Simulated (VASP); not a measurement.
Calculation: PBE GGA with D3 dispersion (zero damping), VASP's PBE PAW potentials (set 64) (plane waves; VASP).

VASP input:

INCAR:
```
# general
SYSTEM =PtTe2
PREC   =Accurate
ENCUT  =520
LREAL  =F
LASPH  =T

# electronic loop
EDIFF  =1E-7
NELM   =100
ALGO   =Normal
LMAXMIX=6

# smearing
ISMEAR =1
SIGMA  =0.1

# functional
GGA    =PE
IVDW   =11

# ions
IBRION =2
NSW    =30
ISIF   =4
EDIFFG =-0.01

# output
LWAVE  =F
LCHARG =F
```

### POSCAR
```
PtTe2
1
    2.0354411554    -3.5254871085     0.0000000000
    2.0354411554     3.5254871085     0.0000000000
    0.0000000000     0.0000000000     5.0317431693
Te Pt
2 1
Direct
  0.3333330000   0.6666670000   0.2686069014
  0.6666670000   0.3333330000   0.7313930986
  1.0000000000   0.0000000000   0.0000000000
```

File KPOINTS:
```
kpoints
0
gamma
 9 9 6
```

POTCAR, in this order: Te Pt (PBE.64 set). Program: vasp_std.

What VASP printed:

OSZICAR:
```
       N       E                     dE             d eps       ncg     rms          rms(c)
DAV:   1     0.109721691988E+03    0.10972E+03   -0.94950E+03  1868   0.125E+03
DAV:   2    -0.942158187232E+01   -0.11914E+03   -0.11663E+03  2399   0.220E+02
DAV:   3    -0.138093485377E+02   -0.43878E+01   -0.43600E+01  2315   0.447E+01
DAV:   4    -0.138638286948E+02   -0.54480E-01   -0.54427E-01  2371   0.542E+00
DAV:   5    -0.138647643584E+02   -0.93566E-03   -0.93565E-03  2336   0.616E-01    0.133E+01
DAV:   6    -0.136356650796E+02    0.22910E+00   -0.22975E+00  1888   0.138E+01    0.885E+00
DAV:   7    -0.135360323244E+02    0.99633E-01   -0.59397E-01  1881   0.778E+00    0.386E+00
DAV:   8    -0.135135680418E+02    0.22464E-01   -0.71330E-02  1986   0.232E+00    0.964E-01
DAV:   9    -0.135117605309E+02    0.18075E-02   -0.89719E-03  2154   0.867E-01    0.465E-01
DAV:  10    -0.135118227208E+02   -0.62190E-04   -0.13190E-03  2176   0.257E-01    0.820E-02
DAV:  11    -0.135117932925E+02    0.29428E-04   -0.25633E-04  2105   0.138E-01    0.401E-02
DAV:  12    -0.135117972710E+02   -0.39785E-05   -0.15873E-05  2119   0.303E-02    0.404E-02
DAV:  13    -0.135117963374E+02    0.93363E-06   -0.37065E-06  2035   0.135E-02    0.660E-03
DAV:  14    -0.135117957908E+02    0.54665E-06   -0.24127E-06  2182   0.136E-02    0.120E-03
DAV:  15    -0.135117958807E+02   -0.89913E-07   -0.11883E-07  1301   0.252E-03
   1 F= -.14784160E+02 E0= -.14784400E+02  d E =-.147842E+02
       N       E                     dE             d eps       ncg     rms          rms(c)
DAV:   1    -0.135131151774E+02   -0.13194E-02   -0.22374E-02  1881   0.103E+00    0.129E-01
DAV:   2    -0.135130028089E+02    0.11237E-03   -0.70187E-04  2126   0.195E-01    0.569E-02
DAV:   3    -0.135129709546E+02    0.31854E-04   -0.57423E-05  2218   0.621E-02    0.301E-02
DAV:   4    -0.135129616829E+02    0.92717E-05   -0.27729E-05  2105   0.408E-02    0.179E-02
DAV:   5    -0.135129615691E+02    0.11381E-06   -0.43104E-06  1951   0.182E-02    0.438E-03
DAV:   6    -0.135129617830E+02   -0.21395E-06   -0.36452E-07  1984   0.460E-03    0.212E-03
DAV:   7    -0.135129618226E+02   -0.39604E-07   -0.26324E-08  1007   0.142E-03
   2 F= -.14784435E+02 E0= -.14784685E+02  d E =-.274706E-03
       N       E                     dE             d eps       ncg     rms          rms(c)
DAV:   1    -0.135138110146E+02   -0.84923E-03   -0.12951E-02  1881   0.781E-01    0.983E-02
DAV:   2    -0.135137458707E+02    0.65144E-04   -0.40779E-04  2140   0.149E-01    0.435E-02
DAV:   3    -0.135137276245E+02    0.18246E-04   -0.33257E-05  2211   0.472E-02    0.231E-02
DAV:   4    -0.135137223973E+02    0.52272E-05   -0.16095E-05  2119   0.310E-02    0.137E-02
DAV:   5    -0.135137223955E+02    0.18169E-08   -0.24815E-06  1916   0.138E-02    0.334E-03
DAV:   6    -0.135137225481E+02   -0.15259E-06   -0.19545E-07  1220   0.350E-03    0.135E-03
DAV:   7    -0.135137225694E+02   -0.21266E-07   -0.24361E-08   965   0.138E-03
   3 F= -.14784519E+02 E0= -.14784774E+02  d E =-.358937E-03
```

**OUTCAR**
```
------------------------ aborting loop because EDIFF is reached ----------------------------------------
 Edisp (eV)   -1.27080
  FORCE on cell =-STRESS in cart. coord.  units (eV):
  Direction    XX          YY          ZZ          XY          YZ          ZX
  --------------------------------------------------------------------------------------
  Total       0.10801     0.10801     0.13307     0.00000     0.00000     0.00000
  in kB       2.39626     2.39625     2.95236     0.00000     0.00000     0.00000
  external pressure =        2.58 kB  Pullay stress =        0.00 kB
  volume of cell :       72.21
      direct lattice vectors                 reciprocal lattice vectors
     2.032646152 -3.520646022  0.000000000     0.245984772 -0.142019390 -0.000000000
     2.032646152  3.520646022 -0.000000000     0.245984772  0.142019390  0.000000000
     0.000000000 -0.000000000  5.045590544     0.000000000  0.000000000  0.198192856
  FREE ENERGIE OF THE ION-ELECTRON SYSTEM (eV)
  ---------------------------------------------------
  free  energy   TOTEN  =       -14.7845191986 eV

  energy  without entropy=      -14.7852846077  energy(sigma->0) =      -14.78477433

 reached required accuracy - stopping structural energy minimisation
```
(Selected blocks of OUTCAR.)

### CONTCAR
```
PtTe2
   1.00000000000000
     2.0326461522954391   -3.5206460220321025    0.0000000000000000
     2.0326461522954391    3.5206460220321025   -0.0000000000000000
     0.0000000000000000   -0.0000000000000000    5.0455905439864575
  Te              Pt
     2     1
Direct
     0.3333330000000032    0.6666669999999968    0.2679741804481948
     0.6666669999999968    0.3333330000000032    0.7320258195518052
     0.0000000000000000    0.0000000000000000    0.0000000000000000
```

The compound is PtTe2 in the 1T layered structure. This run relaxes it. Symmetry was kept, so distortions that lower it aren't found.
